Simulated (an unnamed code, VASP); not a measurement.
# CoPS3: VASP beside the unnamed code

Aim: how closely do two programs agree when they are given the same cell, functional and k mesh? The cell is taken from a series of VASP runs on this material, whose earlier steps may have relaxed, scaled or displaced it; both programs get it as it stands.

Method: plane waves, with VASP 6.6.1 beside it; single point at PBEsol, DFT+U, in the unnamed code.

### Step 1. Set-up

It takes space group C2/m (No. 12, monoclinic). The conventional cell has a = 5.770 Å, b = 9.993 Å, c = 6.860 Å, α = 90.00°, β = 106.34°, γ = 90.00°. Nearest to Co lie 6 S at 2.35 to 2.36 Å. P has 3 S at 2.07 to 2.08 Å and 1 P at 2.16 Å nearest. Nearest to S lie 1 P at 2.07 Å and 2 Co at 2.35 Å. S has 1 P at 2.07 Å and 2 Co at 2.35 Å nearest. S has 1 P at 2.08 Å and 2 Co at 2.36 Å nearest. Farther neighbours and most contacts between anions are not listed.

### Step 2. The unnamed code: single point, PBEsol, DFT+U

The unnamed code runs on its default PAW (the set named soft_2) files.

A single point gives forces, pressure and levels at one fixed geometry, so differences don't come from the geometry; what else differs is listed under the comparison.

The input, input.yaml:

```yaml
crystal:
  lattice:
    - [2.885212, -4.996434, 0.0]
    - [5.770424, 9.992868, 0.0]
    - [-1.929469, 0.0, 6.582671]
  atoms:
    - { symbol: Co, position: [0.333284, 0.333358, 0.5], spin: 3.0 }
    - { symbol: Co, position: [0.333284, 0.833358, 0.5], spin: -3.0 }
    - { symbol: Co, position: [0.666716, 0.166642, 0.5], spin: -3.0 }
    - { symbol: Co, position: [0.666716, 0.666642, 0.5], spin: 3.0 }
    - { symbol: P, position: [0.055655, 0.0278275, 0.664321] }
    - { symbol: P, position: [0.055655, 0.5278275, 0.664321] }
    - { symbol: P, position: [0.944345, 0.4721725, 0.335679] }
    - { symbol: P, position: [0.944345, 0.9721725, 0.335679] }
    - { symbol: S, position: [0.0727, 0.2136935, 0.717393] }
    - { symbol: S, position: [0.0727, 0.7136935, 0.717393] }
    - { symbol: S, position: [0.572613, 0.46365, 0.282607] }
    - { symbol: S, position: [0.572613, 0.96365, 0.282607] }
    - { symbol: S, position: [0.2811, 0.14055, 0.281847] }
    - { symbol: S, position: [0.2811, 0.64055, 0.281847] }
    - { symbol: S, position: [0.7189, 0.35945, 0.718153] }
    - { symbol: S, position: [0.7189, 0.85945, 0.718153] }
    - { symbol: S, position: [0.427387, 0.03635, 0.717393] }
    - { symbol: S, position: [0.427387, 0.53635, 0.717393] }
    - { symbol: S, position: [0.9273, 0.2863065, 0.282607] }
    - { symbol: S, position: [0.9273, 0.7863065, 0.282607] }
hamiltonian:
  xc: pbesol
  pseudopotentials: { kind: paw }
  hubbard: { sites: [{ species: Co, l: d, u_eff: 3.5 }] }
magnetization:
  spin_polarized: true
kpoints:
  mp_grid: { grid: [6, 3, 6] }
scf:
  occupations: { method: fermi_dirac, width: 0.02 }
  n_extra_bands: 17
output:
  forces: true
  stress: true
  eigenvalues: true
  write_density: true
  write_potential: true
  elf: true
  volumetric_format: npy
```

Run with:

```sh
> dft run input.yaml --threads 8 --pin off --max-ram 18432MiB --backend cpu --events-out ev --progress --plain --runs-dir out
```

Numbers of over 12 decimals in the logs are rounded to 6 here.

The log of the run:

```text
Co: projections on atomic orbitals take those of the free atom [Ne] 3s2 3p6 3d7 4s2, of charge +0.00 (hamiltonian.pseudopotentials.projection_atoms); the dataset's partial waves leave at most 1.4e-6 of an orbital's norm unspanned inside its sphere
P: projections on atomic orbitals take those of the free atom [Ne] 3s2 3p3, of charge +0.00 (hamiltonian.pseudopotentials.projection_atoms); the dataset's partial waves leave at most 1.0e-7 of an orbital's norm unspanned inside its sphere
S: projections on atomic orbitals take those of the free atom [Ne] 3s2 3p4, of charge +0.00 (hamiltonian.pseudopotentials.projection_atoms); the dataset's partial waves leave at most 1.6e-7 of an orbital's norm unspanned inside its sphere
scf.n_extra_bands = 17 over 80 filled bands (N_el = 160.0): the run solves 97 bands
Engine: dft, aarch64-unknown-linux-gnu
Pseudopotentials: kind: paw
Pseudopotential: Co, paw, valence charge 17, recommended cutoff 420 eV (normal), Co.paw
Pseudopotential: P, paw, valence charge 5, recommended cutoff 420 eV (normal), P.paw
Pseudopotential: S, paw, valence charge 6, recommended cutoff 420 eV (normal), S.paw
Functional definition: PBEsol
  exchange = pbesol_x
  correlation = pbesol_c
Crystal: 20 atoms, lattice volume = 379.577 Å³
Basis set: ecut = 420 eV, 7419 PW (Γ), exchange–correlation on 80×160×96 points (8 copies of the dense FFT grid, shifted against one another)
Bands: 97, of which v1, the nominal top of the filled ones, is band 80 counted from 1 (79 counted from 0)
Symmetry: 2 space group operations
Space group: P-1 (ITA 2), of the structure as read, at distance tolerance 7.2e-5 Å
Magnetic group: BNS 2.7 (UNI 7), of the structure as read, at distance tolerance 7.2e-5 Å
k-points: 56 of 108
Non-local potential: Co, projectors of the file, l = 0: 3, l = 1: 2, l = 2: 3, l = 3: 1
Non-local potential: P, projectors of the file, l = 0: 2, l = 1: 2, l = 2: 2
Non-local potential: S, projectors of the file, l = 0: 2, l = 1: 2, l = 2: 2
PAW form: soft (Blöchl's): semilocal exchange-correlation on the pseudo side does not see the compensation charge
PAW frozen core: Co, regenerated for the run's functional, and the local potential with it (the file was generated under x = pbe(κ = 0.804, μ = 0.219515), c = pbe(β = 0.066725))
PAW frozen core: P, regenerated for the run's functional, and the local potential with it (the file was generated under x = pbe(κ = 0.804, μ = 0.219515), c = pbe(β = 0.066725))
PAW frozen core: S, regenerated for the run's functional, and the local potential with it (the file was generated under x = pbe(κ = 0.804, μ = 0.219515), c = pbe(β = 0.066725))
PAW one-centre angular grid: Co, 590 points (default); XC on 64 Gauss nodes
PAW one-centre angular grid: P, 110 points (default); XC on 64 Gauss nodes
PAW one-centre angular grid: S, 110 points (default); XC on 64 Gauss nodes
Initial density: superposition of atomic densities (chi_scale 0.1, normalization cell, long waves kept (reshape's long-wave potential 0.10 eV rms))
Starting moments: Σ|m| = 12 μB on 4 of 20 sites
Starting magnetic order: antiferromagnet; a translation exchanges its spin sublattices: spin-degenerate at every k-point
Initial wavefunctions: pseudopotential atomic-orbital guess
Functional: x = pbesol(κ = 0.804, μ = 0.123457), c = pbesol(β = 0.046)
SCF iter   1: F=—  HF=-33959.860380 eV  |F-HF|=—  |Δ(HF+E_count)|=         —  Δρ=1.30e-1 (↑1.30e-1 ↓1.30e-1)  dr2=1.68e2  dr2_m=2.80e1  M=0.000 μB ∫|m|=4.379 μB  β_m=0.30  ethr=3.10e-3  ⟨swp⟩=7.9  Hψ=24810  notcnv=0  defer=9
preconditioner: auto → Kerker (q_TF=auto, 2.362 Å⁻¹)  [metal: Δε(μ)=0.018 eV  Ē_g=8.762 eV  σ=0.020 eV  W_gap=0.21  n_scr=86 (ndim 8)  ℏωp=21.6 eV  f_vac=0.070  D(μ)=7.02/eV (n_scr^D=38)]
spin=Collinear: Kerker preconditioning applied to the charge; magnetization (m = ρ↑ − ρ↓) channel mixes plain (no charge-response kernel on spin).
SCF iter   2: F=—  HF=-33950.866274 eV  |F-HF|=—  |Δ(HF+E_count)|=    8.99e0  Δρ=5.42e-2 (↑5.42e-2 ↓5.42e-2)  dr2=2.12e1  dr2_m=3.75e-1  M=0.000 μB ∫|m|=9.732 μB  β_m=1.00  ethr=3.10e-3  ⟨swp⟩=4.0  Hψ=13819  notcnv=0  defer=371
SCF iter   3: F=—  HF=-33948.842165 eV  |F-HF|=—  |Δ(HF+E_count)|=    2.02e0  Δρ=4.05e-2 (↑4.05e-2 ↓4.05e-2)  dr2=1.53e1  dr2_m=4.27e0  M=0.000 μB ∫|m|=7.019 μB  β_m=0.30  ethr=3.10e-3  ⟨swp⟩=3.1  Hψ=11533  notcnv=0  defer=427
SCF iter   4: F=—  HF=-33948.700740 eV  |F-HF|=—  |Δ(HF+E_count)|=   1.41e-1  Δρ=4.07e-2 (↑4.07e-2 ↓4.07e-2)  dr2=2.03e1  dr2_m=1.19e0  M=0.000 μB ∫|m|=10.355 μB  β_m=1.00  ethr=3.10e-3  ⟨swp⟩=4.0  Hψ=10296  notcnv=0  defer=444
SCF iter   5: F=—  HF=-33947.146416 eV  |F-HF|=—  |Δ(HF+E_count)|=    1.55e0  Δρ=1.94e-2 (↑1.94e-2 ↓1.94e-2)  dr2=1.16e0  dr2_m=9.84e-1  M=0.000 μB ∫|m|=8.986 μB  β_m=0.30  ethr=3.10e-3  ⟨swp⟩=3.0  Hψ=7907  notcnv=0  defer=384
SCF iter   6: F=—  HF=-33947.577662 eV  |F-HF|=—  |Δ(HF+E_count)|=   4.31e-1  Δρ=2.74e-2 (↑2.74e-2 ↓2.74e-2)  dr2=6.14e-1  dr2_m=2.32e0  M=0.000 μB ∫|m|=8.024 μB  β_m=0.30  ethr=7.24e-4  ⟨swp⟩=2.9  Hψ=10403  notcnv=0  defer=382
[...]
SCF iter  21: F=—  HF=-33949.305601 eV  |F-HF|=—  |Δ(HF+E_count)|=   6.02e-6  Δρ=3.38e-5 (↑3.17e-5 ↓3.38e-5)  dr2=1.34e-5  dr2_m=9.66e-7  M=-0.001 μB ∫|m|=6.338 μB  β_m=0.93  ethr=5.45e-8  ⟨swp⟩=2.0  Hψ=12927  notcnv=0  defer=804
SCF iter  22: F=—  HF=-33949.305611 eV  |F-HF|=—  |Δ(HF+E_count)|=   1.06e-5  Δρ=1.50e-4 (↑1.50e-4 ↓1.21e-4)  dr2=2.44e-4  dr2_m=1.08e-5  M=0.001 μB ∫|m|=6.339 μB  β_m=0.60  ethr=8.38e-9  ⟨swp⟩=2.4  Hψ=19281  notcnv=0  defer=804  recentre
SCF iter  23: F=—  HF=-33949.305601 eV  |F-HF|=—  |Δ(HF+E_count)|=   1.00e-5  Δρ=1.77e-5 (↑1.77e-5 ↓1.35e-5)  dr2=2.09e-6  dr2_m=3.34e-7  M=0.000 μB ∫|m|=6.339 μB  β_m=0.80  ethr=8.38e-9  ⟨swp⟩=2.0  Hψ=18878  notcnv=0  defer=804
SCF iter  24: F=—  HF=-33949.305602 eV  |F-HF|=—  |Δ(HF+E_count)|=   4.25e-7  Δρ=3.21e-5 (↑3.21e-5 ↓1.35e-5)  dr2=5.95e-6  dr2_m=5.90e-7  M=-0.000 μB ∫|m|=6.339 μB  β_m=0.66  ethr=1.31e-9  ⟨swp⟩=3.0  Hψ=18340  notcnv=0  defer=804  recentre
SCF iter  25: F=—  HF=-33949.305602 eV  |F-HF|=—  |Δ(HF+E_count)|=   7.50e-7  Δρ=5.72e-5 (↑2.03e-5 ↓5.72e-5)  dr2=1.94e-5  dr2_m=1.52e-6  M=0.001 μB ∫|m|=6.339 μB  β_m=0.43  ethr=1.31e-9  ⟨swp⟩=2.0  Hψ=18953  notcnv=0  defer=804
SCF iter  26: F=—  HF=-33949.305602 eV  |F-HF|=—  |Δ(HF+E_count)|=   9.34e-7  Δρ=1.25e-5 (↑9.19e-6 ↓1.25e-5)  dr2=1.51e-6  dr2_m=1.24e-7  M=-0.000 μB ∫|m|=6.339 μB  β_m=0.48  ethr=1.31e-9  ⟨swp⟩=2.0  Hψ=18876  notcnv=0  defer=804
SCF iter  27: F=—  HF=-33949.305602 eV  |F-HF|=—  |Δ(HF+E_count)|=   2.34e-8  Δρ=1.04e-5 (↑9.88e-6 ↓1.04e-5)  dr2=1.04e-6  dr2_m=7.21e-8  M=0.000 μB ∫|m|=6.339 μB  β_m=0.34  ethr=9.43e-10  ⟨swp⟩=2.0  Hψ=12071  notcnv=0  defer=804
SCF iter  28: F=-33949.305601 eV  HF=-33949.305601 eV  |F-HF|=3.49e-8  |Δ(HF+E_count)|=   6.03e-8  Δρ=3.13e-6 (↑3.13e-6 ↓1.87e-6)  dr2=9.82e-8  dr2_m=7.12e-9  M=-0.000 μB ∫|m|=6.339 μB  ethr=6.25e-11  ⟨swp⟩=20.3  Hψ=108222  notcnv=0
SCF 2 converged in 28 iterations: F = -33949.305601 eV  dr2 = 9.82e-8
  greatest PAW one-centre occupation: 1.002 electrons in one spin orbital (limit 2), on the Co atom at site 0 (counted from 0), in its partial waves of l = 1
an SCF from antiferromagnetic starting moments (3.00, -3.00, -3.00, 3.00, 0.00, 0.00, 0.00, 0.00, 0.00, 0.00, 0.00, 0.00, 0.00, 0.00, 0.00, 0.00, 0.00, 0.00, 0.00, 0.00 Bohr magnetons, atom by atom) closed no lower than the state that the run had reached (-0.00 meV in free energy), which stands
SCF converged after 21 iterations
Magnetization: 0.0000 μB (80.0000 up, 80.0000 down)
Absolute magnetization: 6.3331 μB (∫|ρ↑−ρ↓|, with the PAW one-centre terms)
Spin contamination: 2.7302 ħ² per cell (⟨S²⟩ above its minimum at these occupations)
Per-site moments (μB) at R_I (Å): [(1.203654, 0.969460), (-1.203654, 0.969460), (-1.203654, 0.969460), (1.203654, 0.969460), (-0.00668052, 0.855539), (0.00668052, 0.855539), (0.00668052, 0.855539), (-0.00668052, 0.855539), (0.00185315, 0.855539), (-0.00185315, 0.855539), (-0.050856, 0.855539), (0.050856, 0.855539), (0.00145632, 0.856981), (-0.00145632, 0.856981), (-0.00145632, 0.856981), (0.00145632, 0.856981), (0.050856, 0.855539), (-0.050856, 0.855539), (-0.00185315, 0.855539), (0.00185315, 0.855539)]
Free energy (F): -33949.305601 eV
Harris-Foulkes:  -33949.305601 eV  (|F-HF|=2.04e-8)
Internal energy: -33949.299442 eV  (E = F + TS)
E sigma→0 (E₀):  -33949.302522 eV
Entropy (-TS):   -0.006160 eV (-0.308 meV/atom)
Fermi energy:    7.107957 eV
--- Per-component energies (eV) ---
  E_band       = -1743.948500
  E_kinetic    = 3378.220203
  E_local      = -24378.328068  (includes V_loc(G=0)·N_el)
  E_nonlocal   = 2337.753939
  E_hartree    = 10565.643591
  E_xc         = -2024.961331
  E_vxc        = -2104.554203  (∫ρ·V_xc dr)
  E_hubbard    = 6.152660  (on-site DFT+U / exact-exchange correction)
  E_vhub       = -42.522946  (the Hubbard potential's part of the band-sum identity)
  E_paw        = -15173.742778  (= ΣΔE_a)
  E_vpaw       = -2065.820647  (= ΣTr[D̂ρ^β])
  E_aug_tail   = 0.000241  (compensation charges beyond the density's cutoff)
  E_ewald      = -8661.719351
  E_core_change = 1.681453  (= ΣΔE_core)
  E_smearing   = -0.006160  (= −TS)
  E_closure    = 0.000000  (closes the sum)
  Σ components = -33949.305601   (vs F -33949.305601, Δ=0.00e0)
--- Forces (eV/Å), atoms counted from 1 ---
  atom   1  Co    -0.03997383    -0.03157390     0.00090430
  atom   2  Co    -0.03997383    -0.03157390     0.00090430
  atom   3  Co     0.03997383     0.03157390    -0.00090430
  atom   4  Co     0.03997383     0.03157390    -0.00090430
  atom   5  P     -0.00841184    -0.01655398    -0.01554006
  atom   6  P     -0.00841184    -0.01655398    -0.01554006
  atom   7  P      0.00841184     0.01655398     0.01554006
  atom   8  P      0.00841184     0.01655398     0.01554006
  atom   9  S     -0.13708734    -0.23919883     0.15965252
  atom  10  S     -0.13708734    -0.23919883     0.15965252
  atom  11  S      0.14591961    -0.27569529    -0.16563025
  atom  12  S      0.14591961    -0.27569529    -0.16563025
  atom  13  S     -0.28950421    -0.01006065    -0.14066009
  atom  14  S     -0.28950421    -0.01006065    -0.14066009
  atom  15  S      0.28950421     0.01006065     0.14066009
  atom  16  S      0.28950421     0.01006065     0.14066009
  atom  17  S     -0.14591961     0.27569529     0.16563025
  atom  18  S     -0.14591961     0.27569529     0.16563025
  atom  19  S      0.13708734     0.23919883    -0.15965252
  atom  20  S      0.13708734     0.23919883    -0.15965252
  max |Σ_I F_I| component: 2.78e-17 eV/Å
--- Stress (GPa, compression-positive) ---
       -2.222595       0.098804      -0.022675
        0.098800      -2.314959       0.088893
       -0.022632       0.088762       0.790858
  P = ⅓ Tr σ = -1.2489 GPa (-12.489 kbar)
--- Band table (eV; the first three rows and the last of 112) ---
  k-point 0 ↑: bands = [... 76 lower, 5.9132, 5.9469, 6.6549, 6.7296, 7.4462, 7.5736, 8.6378, 8.7905, ... 13 higher]
  k-point 1 ↑: bands = [... 76 lower, 5.9088, 5.9593, 6.6762, 6.7072, 7.4715, 7.5773, 8.6384, 8.8209, ... 13 higher]
  k-point 2 ↑: bands = [... 76 lower, 5.9329, 5.9818, 6.6420, 6.7127, 7.5328, 7.5855, 8.6282, 8.8769, ... 13 higher]
  k-point 55 ↓: bands = [... 76 lower, 5.9064, 5.9951, 6.4958, 6.9755, 7.3965, 7.5400, 8.3421, 8.7094, ... 13 higher]
Occupation matrices written to <dir>
```

Wall time 6.7 min (8 threads of Arm Neoverse V2, shared host); peak memory 9.8 GiB; 53 min of CPU time.

The run ends at a pressure of -1.25 GPa, with forces up to 0.35 eV/Å.

(Continued in part 2 of 2.)

[Lines on the potential files, build, host, timing and source positions are cut from VASP's logs without a mark.]

[Logs are printed without paths, hosts, clocks, repeated set-up lines and the standing remarks that a program may print on its own settings, such as how far it seeks lower states.]

[Hosts, paths, dates, database ids (printed as entryN), source tags and the programs' standing remarks are cut or masked in the printed files.]
